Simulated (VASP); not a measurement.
These are PBE GGA with spin-orbit coupling, VASP's PBE PAW potentials (set 64) (plane waves; VASP 6.6.1) values and carry that method's errors.

VASP input:

File POSCAR:
```
MnSb
1
    4.0801247640     0.0000000000     0.0000000000
   -2.0400623820     3.5334919617    -0.0000000000
   -0.0000000000     0.0000000000     5.5957686828
Mn Sb
2 2
Direct
  1.0000000000   0.0000000000   0.0000000000
  1.0000000000   0.0000000000   0.5000000000
  0.6666670000   0.3333330000   0.7500000000
  0.3333330000   0.6666670000   0.2500000000
```

KPOINTS:
```
Automatic mesh
0
Gamma
10 10 6
0 0 0
```

### INCAR
```
SYSTEM = MnSb
PREC = Accurate
ENCUT = 400
EDIFF = 1E-7
NELM = 100
ALGO = Normal
LREAL = .FALSE.
LASPH = .TRUE.
ISMEAR = -5
GGA = PE
LMAXMIX = 4
LORBIT = 11
LWAVE = .FALSE.
LCHARG = .FALSE.
GGA_COMPAT = .FALSE.
LSORBIT = .TRUE.
ISYM = 2
ICHARG = 11
SAXIS = 0 0 1
NBANDS = 50
LORBMOM = .TRUE.
```

POTCAR, in this order: Mn_pv Sb (PBE.64 set). Program: vasp_ncl. Read from the step before: CHGCAR. The INCAR's line for the spin-polarised start is left out here.

What VASP printed:

File OSZICAR:
```
       N       E                     dE             d eps       ncg     rms          rms(c)
DAV:   1     0.315794006369E+03    0.31579E+03   -0.16803E+04  8432   0.123E+03
DAV:   2    -0.441917548471E+01   -0.32021E+03   -0.30527E+03  7828   0.377E+02
DAV:   3    -0.258675707751E+02   -0.21448E+02   -0.20668E+02  8246   0.108E+02
DAV:   4    -0.265072739078E+02   -0.63970E+00   -0.63673E+00  7840   0.172E+01
DAV:   5    -0.265198528229E+02   -0.12579E-01   -0.12576E-01  8274   0.289E+00
DAV:   6    -0.265203442143E+02   -0.49139E-03   -0.49139E-03  8162   0.542E-01
DAV:   7    -0.265203690317E+02   -0.24817E-04   -0.24830E-04  8902   0.106E-01
DAV:   8    -0.265203695477E+02   -0.51607E-06   -0.51688E-06  8416   0.137E-02
DAV:   9    -0.265203695578E+02   -0.10057E-07   -0.10384E-07  6118   0.208E-03
   1 F= -.26520370E+02 E0= -.26520370E+02  d E =0.000000E+00  mag=     0.0000     0.0000     6.3424
```

OUTCAR:
```



 magnetization (x)

# of ion       s       p       d       tot
------------------------------------------
    1        0.000  -0.000  -0.000  -0.000
    2        0.000   0.000   0.000   0.000
    3        0.000  -0.000   0.000  -0.000
    4        0.000   0.000   0.000   0.000
--------------------------------------------------
tot          0.000  -0.000   0.000  -0.000

 magnetization (y)

# of ion       s       p       d       tot
------------------------------------------
    1        0.000   0.000   0.000   0.000
    2        0.000   0.000  -0.000  -0.000
    3       -0.000  -0.000  -0.000  -0.000
    4       -0.000   0.000  -0.000  -0.000
--------------------------------------------------
tot         -0.000  -0.000  -0.000  -0.000

 magnetization (z)

# of ion       s       p       d       tot
------------------------------------------
    1        0.033   0.029   3.147   3.210
    2        0.033   0.029   3.147   3.210
    3        0.003  -0.132   0.007  -0.121
    4        0.003  -0.132   0.007  -0.121
--------------------------------------------------
tot          0.074  -0.206   6.308   6.176

 orbital moment (x)

 # of ion     p       d       tot
 ----------------------------------------
  1        -0.000  -0.000  -0.000
  2         0.000   0.000   0.000
  3         0.000   0.000   0.000
  4        -0.000   0.000  -0.000

 orbital moment (y)

 # of ion     p       d       tot
 ----------------------------------------
  1        -0.000  -0.000  -0.000
  2         0.000   0.000   0.000
  3        -0.000  -0.000  -0.000
  4         0.000   0.000   0.000

 orbital moment (z)

 # of ion     p       d       tot
 ----------------------------------------
  1        -0.001   0.035   0.034
  2        -0.001   0.035   0.034
  3        -0.002  -0.001  -0.003
  4        -0.002  -0.001  -0.003

 Ion:    1  E_soc:     -0.0291411

 Ion:    2  E_soc:     -0.0291411

 Ion:    3  E_soc:     -0.1224409

 Ion:    4  E_soc:     -0.1224409
```
(Selected blocks of OUTCAR.)

OUTCAR:
```
 val. band max:        8.6284667830   @ k =   0.5000   0.0000   0.5000

 cond. band min:       8.3437641787   @ k =   0.2000   0.2000   0.3333



 k-point     1 :       0.0000    0.0000    0.0000
  band No.  band energies     occupation
      1     -41.8963      1.00000
      2     -41.8884      1.00000
      3     -41.2466      1.00000
      4     -41.1388      1.00000
      5     -40.9805      1.00000
      6     -40.9694      1.00000
      7     -38.2472      1.00000
      8     -38.2413      1.00000
      9     -37.8130      1.00000
     10     -37.6819      1.00000
     11     -37.5453      1.00000
     12     -37.5320      1.00000
     13      -3.5236      1.00000
     14      -3.4849      1.00000
     15      -0.2566      1.00000
     16      -0.1395      1.00000
     17       2.5418      1.00000
     18       2.9736      1.00000
     19       4.3540      1.00000
     20       4.4586      1.00000
     21       5.1702      1.00000
     22       5.4916      1.00000
     23       5.4941      1.00000
     24       5.6082      1.00000
     25       5.8115      1.00000
     26       5.8563      1.00000
     27       5.8992      1.00000
     28       6.7086      1.00000
     29       6.7614      1.00000
     30       7.3044      1.00000
     31       8.2201      1.00000
     32       8.2495      1.00000
     33       8.3002      1.00000
     34       8.5924      0.60135
     35       8.6503     -0.20921
     36       8.6514      0.00000
     37       8.7277      0.00000
     38       9.1732      0.00000
     39       9.2935      0.00000
     40       9.8726      0.00000
     41       9.9109      0.00000
     42      10.7593      0.00000
     43      11.0814      0.00000
     44      11.0953      0.00000
     45      11.2456      0.00000
     46      11.4077      0.00000
     47      11.4828      0.00000
     48      11.5618      0.00000
     49      12.3553      0.00000
     50      12.5421      0.00000

 k-point     2 :       0.1000    0.0000    0.0000
...
```

The density is held fixed in this step, so its total energy isn't self-consistent and its stress isn't correct. Differences of such energies between spin axes, at the same density and settings, still estimate the magnetic anisotropy (force theorem). Moments are given in the frame of SAXIS. The run has a spin-polarised start.

The structure comes from a computed database's MnSb entry (P6_3/mmc); how it stands against other phases isn't given here. It was relaxed first, which changed the volume by -7 %.
